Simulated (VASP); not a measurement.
# Ni3Pt with r2SCAN + rVV10: from relaxation to properties, part 3 of 15

Aim: relax Ni3Pt, then compute properties on the relaxed cell. The start is a computed cell from the Materials Project.

VASP 6.6.1, plane waves and PAW; the level of theory is named at each step.

Still holding for the runs below: The k-mesh is coarse for a metal.

So far, largest spin moment in the PAW sphere (μB): step 2 (magnetic order: ferromagnetic) 0.877.

## 3. Magnetic order: antiferromagnetic within the cell

This step: r2SCAN with rVV10, spin-polarised from a ferrimagnetic start; plane waves and PAW (Ni, Pt) (VASP 6.6.1).

Next, a pattern with opposite moments.

INCAR

```
SYSTEM = Ni3Pt
PREC = Accurate
ENCUT = 400
EDIFF = 1E-06
NELM = 100
ISMEAR = 1
SIGMA = 0.2
LREAL = .FALSE.
ALGO = Normal
METAGGA = R2SCAN
LUSE_VDW = .TRUE.
IVDW_NL = 2
BPARAM = 11.95
CPARAM = 0.0093
LASPH = .TRUE.
NBANDS = 29
ISPIN = 2
MAGMOM = 1 -1 1 0
LMAXMIX = 4
LORBIT = 11
LWAVE = .FALSE.
LCHARG = .FALSE.
KPAR = 8
ISIF = 2
```

POSCAR

```
Ni3Pt
1.0
    3.6245667900      0.0000000000      0.0000000000
    0.0000000000      3.6245667900      0.0000000000
    0.0000000000      0.0000000000      3.6245667900
Ni Pt
3 1
Direct
    0.5000000000      0.0000000000      0.5000000000
    0.0000000000      0.5000000000      0.5000000000
    0.5000000000      0.5000000000      0.0000000000
    0.0000000000      0.0000000000      0.0000000000
```

KPOINTS

```
Automatic mesh
0
Gamma
6 6 6
0 0 0
```

The projector-augmented-wave data sets are Ni and Pt (PBE family, release 64).

Run with:

```
> mpirun -np 8 vasp_std
```

Output:

```text
[banner, memory and clock lines left out]
running    8 mpi-ranks, on    1 nodes
 distrk:  each k-point on    1 cores,    8 groups
 distr:  one band on    1 cores,    1 groups

 POSCAR found type information on POSCAR NiPt
 POSCAR found :  2 types and       4 ions
 [... a notice as in an earlier step ...]

 [... a notice as in an earlier step ...]

 [... a notice as in an earlier step ...]

 LDA part: xc-table for (None), standard interpolation
 POSCAR, INCAR and KPOINTS ok, starting setup
 FFT: planning ... GRIDC
 FFT: planning ... GRID_SOFT
 FFT: planning ... GRID
 WAVECAR not read
 entering main loop
       N       E                     dE             d eps       ncg     rms          rms(c)
Total rVV10 correction in eV:      0.9634267    45.9826634
Total rVV10 correction in eV:      0.9634267    45.9826634
Total rVV10 correction in eV:      0.9634267    45.9826634
Total rVV10 correction in eV:      0.9634267    45.9826634
Total rVV10 correction in eV:      0.9634267    45.9826634
Total rVV10 correction in eV:      0.9634267    45.9826634
Total rVV10 correction in eV:      0.9634267    45.9826634
Total rVV10 correction in eV:      0.9634267    45.9826634
DAV:   1     0.183357395544E+03    0.18336E+03   -0.15658E+04  4792   0.156E+03
DAV:   2    -0.796278251859E+02   -0.26299E+03   -0.24758E+03  4713   0.328E+02
DAV:   3    -0.963657536860E+02   -0.16738E+02   -0.16145E+02  5071   0.104E+02
DAV:   4    -0.966443993237E+02   -0.27865E+00   -0.27834E+00  5222   0.130E+01
DAV:   5    -0.966552821836E+02   -0.10883E-01   -0.10882E-01  6017   0.225E+00    0.229E+01
Total rVV10 correction in eV:      0.8801742    45.9826631
Total rVV10 correction in eV:      0.8801742    45.9826631
Total rVV10 correction in eV:      0.8801742    45.9826631
Total rVV10 correction in eV:      0.8801742    45.9826631
Total rVV10 correction in eV:      0.8801742    45.9826631
Total rVV10 correction in eV:      0.8801742    45.9826631
Total rVV10 correction in eV:      0.8801742    45.9826631
Total rVV10 correction in eV:      0.8801742    45.9826631
DAV:   6    -0.907816492257E+02    0.58736E+01   -0.39262E+01  5080   0.111E+02    0.241E+01
Total rVV10 correction in eV:      0.8977527    45.9826633
Total rVV10 correction in eV:      0.8977527    45.9826633
Total rVV10 correction in eV:      0.8977527    45.9826633
Total rVV10 correction in eV:      0.8977527    45.9826633
Total rVV10 correction in eV:      0.8977527    45.9826633
Total rVV10 correction in eV:      0.8977527    45.9826633
Total rVV10 correction in eV:      0.8977527    45.9826633
Total rVV10 correction in eV:      0.8977527    45.9826633
DAV:   7    -0.867433614601E+02    0.40383E+01   -0.25761E+01  5774   0.849E+01    0.886E+00
Total rVV10 correction in eV:      0.8979365    45.9826631
Total rVV10 correction in eV:      0.8979365    45.9826631
Total rVV10 correction in eV:      0.8979365    45.9826631
Total rVV10 correction in eV:      0.8979365    45.9826631
Total rVV10 correction in eV:      0.8979365    45.9826631
Total rVV10 correction in eV:      0.8979365    45.9826631
Total rVV10 correction in eV:      0.8979365    45.9826631
Total rVV10 correction in eV:      0.8979365    45.9826631
DAV:   8    -0.873276386744E+02   -0.58428E+00   -0.38966E+00  6305   0.372E+01    0.139E+01
Total rVV10 correction in eV:      0.8973557    45.9826631
Total rVV10 correction in eV:      0.8973557    45.9826631
Total rVV10 correction in eV:      0.8973557    45.9826631
Total rVV10 correction in eV:      0.8973557    45.9826631
Total rVV10 correction in eV:      0.8973557    45.9826631
Total rVV10 correction in eV:      0.8973557    45.9826631
Total rVV10 correction in eV:      0.8973557    45.9826631
Total rVV10 correction in eV:      0.8973557    45.9826631
DAV:   9    -0.866422197199E+02    0.68542E+00   -0.33967E+00  6246   0.249E+01    0.476E+00
Total rVV10 correction in eV:      0.8940987    45.9826631
Total rVV10 correction in eV:      0.8940987    45.9826631
Total rVV10 correction in eV:      0.8940987    45.9826631
Total rVV10 correction in eV:      0.8940987    45.9826631
Total rVV10 correction in eV:      0.8940987    45.9826631
Total rVV10 correction in eV:      0.8940987    45.9826631
Total rVV10 correction in eV:      0.8940987    45.9826631
Total rVV10 correction in eV:      0.8940987    45.9826631
DAV:  10    -0.868077953729E+02   -0.16558E+00   -0.50333E-01  6019   0.103E+01    0.224E+00
Total rVV10 correction in eV:      0.8903565    45.9826631
Total rVV10 correction in eV:      0.8903565    45.9826631
Total rVV10 correction in eV:      0.8903565    45.9826631
Total rVV10 correction in eV:      0.8903565    45.9826631
Total rVV10 correction in eV:      0.8903565    45.9826631
Total rVV10 correction in eV:      0.8903565    45.9826631
Total rVV10 correction in eV:      0.8903565    45.9826631
Total rVV10 correction in eV:      0.8903565    45.9826631
DAV:  11    -0.868226105192E+02   -0.14815E-01   -0.11683E-01  6614   0.488E+00    0.135E+00
Total rVV10 correction in eV:      0.8894079    45.9826630
Total rVV10 correction in eV:      0.8894079    45.9826630
Total rVV10 correction in eV:      0.8894079    45.9826630
Total rVV10 correction in eV:      0.8894079    45.9826630
Total rVV10 correction in eV:      0.8894079    45.9826630
Total rVV10 correction in eV:      0.8894079    45.9826630
Total rVV10 correction in eV:      0.8894079    45.9826630
Total rVV10 correction in eV:      0.8894079    45.9826630
DAV:  12    -0.868272317327E+02   -0.46212E-02   -0.18076E-02  5313   0.160E+00    0.726E-01
Total rVV10 correction in eV:      0.8880719    45.9826630
Total rVV10 correction in eV:      0.8880719    45.9826630
Total rVV10 correction in eV:      0.8880719    45.9826630
Total rVV10 correction in eV:      0.8880719    45.9826630
Total rVV10 correction in eV:      0.8880719    45.9826630
Total rVV10 correction in eV:      0.8880719    45.9826630
Total rVV10 correction in eV:      0.8880719    45.9826630
Total rVV10 correction in eV:      0.8880719    45.9826630
DAV:  13    -0.868277393424E+02   -0.50761E-03   -0.10627E-02  6526   0.152E+00    0.370E-01
Total rVV10 correction in eV:      0.8875507    45.9826630
Total rVV10 correction in eV:      0.8875507    45.9826630
Total rVV10 correction in eV:      0.8875507    45.9826630
Total rVV10 correction in eV:      0.8875507    45.9826630
Total rVV10 correction in eV:      0.8875507    45.9826630
Total rVV10 correction in eV:      0.8875507    45.9826630
Total rVV10 correction in eV:      0.8875507    45.9826630
Total rVV10 correction in eV:      0.8875507    45.9826630
DAV:  14    -0.868292929536E+02   -0.15536E-02   -0.30885E-03  5974   0.831E-01    0.315E-01
Total rVV10 correction in eV:      0.8876918    45.9826630
Total rVV10 correction in eV:      0.8876918    45.9826630
Total rVV10 correction in eV:      0.8876918    45.9826630
Total rVV10 correction in eV:      0.8876918    45.9826630
Total rVV10 correction in eV:      0.8876918    45.9826630
Total rVV10 correction in eV:      0.8876918    45.9826630
Total rVV10 correction in eV:      0.8876918    45.9826630
Total rVV10 correction in eV:      0.8876918    45.9826630
DAV:  15    -0.868289935266E+02    0.29943E-03   -0.56824E-04  6463   0.528E-01    0.152E-01
Total rVV10 correction in eV:      0.8877048    45.9826630
Total rVV10 correction in eV:      0.8877048    45.9826630
Total rVV10 correction in eV:      0.8877048    45.9826630
Total rVV10 correction in eV:      0.8877048    45.9826630
Total rVV10 correction in eV:      0.8877048    45.9826630
Total rVV10 correction in eV:      0.8877048    45.9826630
Total rVV10 correction in eV:      0.8877048    45.9826630
Total rVV10 correction in eV:      0.8877048    45.9826630
DAV:  16    -0.868289632468E+02    0.30280E-04   -0.27254E-04  7262   0.251E-01    0.554E-02
Total rVV10 correction in eV:      0.8876602    45.9826630
Total rVV10 correction in eV:      0.8876602    45.9826630
Total rVV10 correction in eV:      0.8876602    45.9826630
Total rVV10 correction in eV:      0.8876602    45.9826630
Total rVV10 correction in eV:      0.8876602    45.9826630
Total rVV10 correction in eV:      0.8876602    45.9826630
Total rVV10 correction in eV:      0.8876602    45.9826630
Total rVV10 correction in eV:      0.8876602    45.9826630
DAV:  17    -0.868290151056E+02   -0.51859E-04   -0.81894E-05  6739   0.139E-01    0.240E-02
Total rVV10 correction in eV:      0.8877205    45.9826630
Total rVV10 correction in eV:      0.8877205    45.9826630
Total rVV10 correction in eV:      0.8877205    45.9826630
Total rVV10 correction in eV:      0.8877205    45.9826630
Total rVV10 correction in eV:      0.8877205    45.9826630
Total rVV10 correction in eV:      0.8877205    45.9826630
Total rVV10 correction in eV:      0.8877205    45.9826630
Total rVV10 correction in eV:      0.8877205    45.9826630
DAV:  18    -0.868290219222E+02   -0.68166E-05   -0.16633E-05  6025   0.545E-02    0.991E-03
Total rVV10 correction in eV:      0.8877276    45.9826630
Total rVV10 correction in eV:      0.8877276    45.9826630
Total rVV10 correction in eV:      0.8877276    45.9826630
Total rVV10 correction in eV:      0.8877276    45.9826630
Total rVV10 correction in eV:      0.8877276    45.9826630
Total rVV10 correction in eV:      0.8877276    45.9826630
Total rVV10 correction in eV:      0.8877276    45.9826630
Total rVV10 correction in eV:      0.8877276    45.9826630
DAV:  19    -0.868290226828E+02   -0.76061E-06   -0.32649E-06  4495   0.204E-02
Total rVV10 correction in eV:      0.8877315    45.9826630
Total rVV10 correction in eV:      0.8877315    45.9826630
Total rVV10 correction in eV:      0.8877315    45.9826630
Total rVV10 correction in eV:      0.8877315    45.9826630
Total rVV10 correction in eV:      0.8877315    45.9826630
Total rVV10 correction in eV:      0.8877315    45.9826630
Total rVV10 correction in eV:      0.8877315    45.9826630
Total rVV10 correction in eV:      0.8877315    45.9826630
Total rVV10 correction in eV:      0.8877295    45.9826630
Total rVV10 correction in eV:      0.8877295    45.9826630
Total rVV10 correction in eV:      0.8877295    45.9826630
Total rVV10 correction in eV:      0.8877295    45.9826630
Total rVV10 correction in eV:      0.8877295    45.9826630
Total rVV10 correction in eV:      0.8877295    45.9826630
Total rVV10 correction in eV:      0.8877295    45.9826630
Total rVV10 correction in eV:      0.8877295    45.9826630
   1 F= -.86829023E+02 E0= -.86830888E+02  d E =0.559679E-02  mag=     2.8934
```

Run time: 2.3 min. Hardware: 8 MPI ranks of AMD EPYC 7R43, shared host; peak memory 1.8 GiB; 18 min of CPU time.

Parts of OUTCAR (step 3):

```text
The static configuration has the point symmetry O_h .

 Found     40 irreducible k-points:

   k-points           NKPTS =     40   k-points in BZ     NKDIM =     40   number of bands    NBANDS=     29

   NELECT =      40.0000    total number of electrons

 E-fermi :   9.9134

 spin component 1
 k-point     1 :       0.0000    0.0000    0.0000
  band No.  band energies     occupation
    ...
     17       9.2685      1.00003
     18       9.2687      1.00003
     19       9.5782      1.01959
     20       9.5786      1.01970
     21       9.5787      1.01970
     22      12.2029     -0.00000
     23      12.2029     -0.00000
     24      12.2029     -0.00000
     25      18.2409      0.00000
     26      20.5938      0.00000
    ...

 k-point     2 :       0.1667    0.0000    0.0000
  band No.  band energies     occupation
    ...
     17       8.9664      1.00000
     18       8.9664      1.00000
     19       9.0394      1.00000
     20       9.1348      1.00000
     21       9.5673      1.01723
     22      10.6766     -0.00000
     23      13.3643     -0.00000
     24      13.3643     -0.00000
     25      18.8702      0.00000
     26      20.2949      0.00000
    ...

 k-point     3 :       0.0000    0.1667    0.0000
  band No.  band energies     occupation
    ...
     17       8.9660      1.00000
     18       8.9665      1.00000
     19       9.0396      1.00000
     20       9.1348      1.00000
     21       9.5678      1.01733
     22      10.6766     -0.00000
     23      13.3642     -0.00000
     24      13.3643     -0.00000
     25      18.8702      0.00000
     26      20.2947      0.00000
    ...

 k-point     4 :       0.3333    0.0000    0.0000
  band No.  band energies     occupation
    ...
     18       8.3485      1.00000
     19       8.6323      1.00000
     20       8.6986      1.00000
     21       8.8977      1.00000
     22       9.5471      1.01325
     23      15.4980      0.00000
     24      15.4980      0.00000
     25      19.2404      0.00000
     26      19.7210      0.00000
     27      20.6497      0.00000
    ...

  Total       -0.7044028     -0.7039831     -0.7039831      0.0000000      0.0000000     -0.0000000
  in kB      -23.7008194    -23.6866979    -23.6866979      0.0000000      0.0000000     -0.0000000
  external PRESSURE =     -23.6914050 kB  Pullay stress =       0.0000000 kB

  FREE ENERGIE OF THE ION-ELECTRON SYSTEM (eV)
  ---------------------------------------------------
  free  energy   TOTEN  =       -86.8290226828 eV

  energy  without entropy=      -86.8346194765  energy(sigma->0) =      -86.83088828

[... 9 parts as in an earlier step ...]

[... 10 further parts left out ...]
```

This step gave:

- SCF cycles: 19
- bands: 29
- irreducible k-points: 40
- symmetry operations: 16
- Fermi energy: 9.913 eV
- pressure: -2.369 GPa

The energy lies +0.0 meV an atom from the first pattern. The run ends ferromagnetic, not as it was started, with a largest moment of 0.88 μB, and the mesh shows no gap.

(Continued in part 4 of 15.)

[Lines on the potential files, build, host, timing and source positions are cut from VASP's logs without a mark.]

[Logs are printed without paths, hosts, clocks, repeated set-up lines and the standing remarks that a program may print on its own settings, such as how far it seeks lower states.]

[Hosts, paths, dates, database ids (printed as entryN), source tags and the programs' standing remarks are cut or masked in the printed files.]

[A measured line is paired with the nearest computed mode of its activity, which favours agreement.]

[In band tables of VASP the shares of atoms and orbitals are scaled to a sum of 1 inside the atoms' spheres.]
